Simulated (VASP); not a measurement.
An input for Quantum ESPRESSO's pw.x (written as the equivalent of a VASP run, and not itself run):

```
&CONTROL
  calculation = 'vc-relax'
  pseudo_dir = './pseudo'
  outdir = './out'
  tprnfor = .true.
  tstress = .true.
  nstep = 40
  forc_conv_thr = 0.00078
/
&SYSTEM
  ibrav = 0
  nat = 2
  ntyp = 1
  ecutwfc = 72
  occupations = 'smearing'
  smearing = 'gaussian'
  degauss = 0.003675
  input_dft = 'pbe'
/
&ELECTRONS
  conv_thr = 7.3e-08
  electron_maxstep = 100
/
&IONS
/
&CELL
  press = 300
/
ATOMIC_SPECIES
  Sn 118.710 Sn.upf
CELL_PARAMETERS angstrom
     0.0000000    2.9565314    2.9565314
     2.9565314    0.0000000    2.9565314
     2.9565314    2.9565314   -0.0000000
ATOMIC_POSITIONS crystal
  Sn   0.0000000  0.0000000  1.0000000
  Sn   0.2500000  0.2500000  0.2500000
K_POINTS automatic
  8 8 8 0 0 0
```

Problem. Translate this input to VASP (INCAR, KPOINTS, POSCAR, choice of POTCAR).

Solution. One answer among several that fit: 
**INCAR**
```
SYSTEM  =  Sn
PREC  =  Accurate; ENCUT  =  500; LREAL  =  .False.
LASPH  =  .True.
EDIFF  =  1E-6; NELM  =  100; ALGO  =  Normal
LMAXMIX  =  4
ISMEAR  =  0; SIGMA  =  0.05
GGA  =  PE
IBRION  =  2; NSW  =  40; ISIF  =  3
EDIFFG  =  -0.02; PSTRESS  =  300
LWAVE  =  .False.; LCHARG  =  .False.
```

File KPOINTS:
```
K-points
0
G
  8 8 8
```

### POSCAR
```
Sn
1
    0.0000000000     2.9565314118     2.9565314118
    2.9565314118     0.0000000000     2.9565314118
    2.9565314118     2.9565314118    -0.0000000000
Sn
2
Direct
  0.0000000000   0.0000000000   1.0000000000
  0.2500000000   0.2500000000   0.2500000000
```

POTCAR, in this order: Sn_d (PBE.64 set). Program: vasp_std.

The two are equivalent in intent, not identical: the potentials are each code's own (VASP's PAW set, PseudoDojo norm-conserving files in pw.x), so ENCUT and ecutwfc are chosen apart and not converted; conv_thr bounds pw.x's estimated SCF error, while EDIFF bounds the energy change between steps; forc_conv_thr acts on force components and is met together with etot_conv_thr.

The crystal is Sn in the diamond structure, grey tin, stable below 13 °C at ambient pressure. This run relaxes it under an external pressure of 30 GPa, where the diamond structure is hypothetical: real tin takes denser, metallic structures under pressure. Symmetry was kept, so distortions that lower it aren't found.
